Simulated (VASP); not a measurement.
Output of a VASP run:

File OSZICAR:
```
       N       E                     dE             d eps       ncg     rms          rms(c)
DAV:   1     0.112755814987E+03    0.11276E+03   -0.86403E+03  1464   0.121E+03
DAV:   2    -0.713411968997E+00   -0.11347E+03   -0.10747E+03  1651   0.283E+02
DAV:   3    -0.565059984298E+01   -0.49372E+01   -0.49097E+01  1726   0.608E+01
DAV:   4    -0.568955250321E+01   -0.38953E-01   -0.38943E-01  1626   0.563E+00
DAV:   5    -0.569009504566E+01   -0.54254E-03   -0.54254E-03  1751   0.663E-01    0.104E+01
DAV:   6    -0.529271460311E+01    0.39738E+00   -0.86460E-01  2174   0.149E+01    0.790E+00
DAV:   7    -0.528208478241E+01    0.10630E-01   -0.16176E-01  1496   0.344E+00    0.345E+00
DAV:   8    -0.527859031561E+01    0.34945E-02   -0.20219E-02  1611   0.210E+00    0.242E-01
DAV:   9    -0.527819924690E+01    0.39107E-03   -0.23715E-03  1681   0.836E-01    0.649E-02
DAV:  10    -0.527821960795E+01   -0.20361E-04   -0.19696E-04  1591   0.143E-01    0.639E-02
DAV:  11    -0.527822175993E+01   -0.21520E-05   -0.68060E-06  1751   0.220E-02    0.541E-02
DAV:  12    -0.527822798083E+01   -0.62209E-05   -0.16138E-05  1496   0.551E-02    0.246E-02
DAV:  13    -0.527822737508E+01    0.60575E-06   -0.46094E-06  1651   0.162E-02
   1 F= -.52782274E+01 E0= -.52782734E+01  d E =-.527823E+01
```

### OUTCAR
```
------------------------ aborting loop because EDIFF is reached ----------------------------------------
  FORCE on cell =-STRESS in cart. coord.  units (eV):
  Direction    XX          YY          ZZ          XY          YZ          ZX
  --------------------------------------------------------------------------------------
  Total       -0.0070880     -0.0070880     -0.0070880      0.0000000      0.0000000     -0.0000000
  in kB       -0.2225563     -0.2225563     -0.2225563      0.0000000      0.0000000     -0.0000000
  external PRESSURE =      -0.2225563 kB  Pullay stress =       0.0000000 kB
  volume of cell :       51.03
      direct lattice vectors                 reciprocal lattice vectors
     0.000000000  2.943895955  2.943895955    -0.169842959  0.169842959  0.169842959
     2.943895955  0.000000000  2.943895955     0.169842959 -0.169842959  0.169842959
     2.943895955  2.943895955  0.000000000     0.169842959  0.169842959 -0.169842959
  FREE ENERGIE OF THE ION-ELECTRON SYSTEM (eV)
  ---------------------------------------------------
  free  energy   TOTEN  =        -5.2782273751 eV

  energy  without entropy=       -5.2783653794  energy(sigma->0) =       -5.27827338

 reached required accuracy - stopping structural energy minimisation
```
(Selected blocks of OUTCAR.)

**POSCAR**
```
HgS
1
    0.0000000000     2.9438959546     2.9438959546
    2.9438959546     0.0000000000     2.9438959546
    2.9438959546     2.9438959546     0.0000000000
Hg S
1 1
Direct
  0.0000000000   0.0000000000   0.0000000000
  0.2500000000   0.2500000000   0.2500000000
```

Task: Reconstruct the remaining input files.

Result: Several could match; the one computed here: the input of the run itself, PBEsol GGA, plane waves, VASP's PBE PAW potentials (set 64).

INCAR:
```
# general
SYSTEM  = HgS
PREC    = Accurate
ENCUT   = 500
LREAL   = .False.   # projection in real space or not
LASPH   = .True.   # aspherical one-centre terms

# electronic loop
EDIFF   = 1E-6
NELM    = 100   # most electronic steps
ALGO    = Normal   # blocked Davidson
LMAXMIX = 6   # l cut-off of mixed one-centre charges

# smearing
ISMEAR  = 1   # Methfessel-Paxton
SIGMA   = 0.1

# functional
GGA     = PS   # PBEsol

# ions
IBRION  = 2   # conjugate gradients
NSW     = 40   # most ionic steps
ISIF    = 3   # ions, shape and volume
EDIFFG  = -0.02

# output
LWAVE   = .False.
LCHARG  = .False.
```

### KPOINTS
```
Automatic
0
Gamma
 11 11 11
```

POTCAR, in this order: Hg S (PBE.64 set). Program: vasp_std.

The structure was generated: HgS was put into the zinc blende type (F-43m), which need not be its known phase. It was relaxed first, which changed the volume by +24 %.
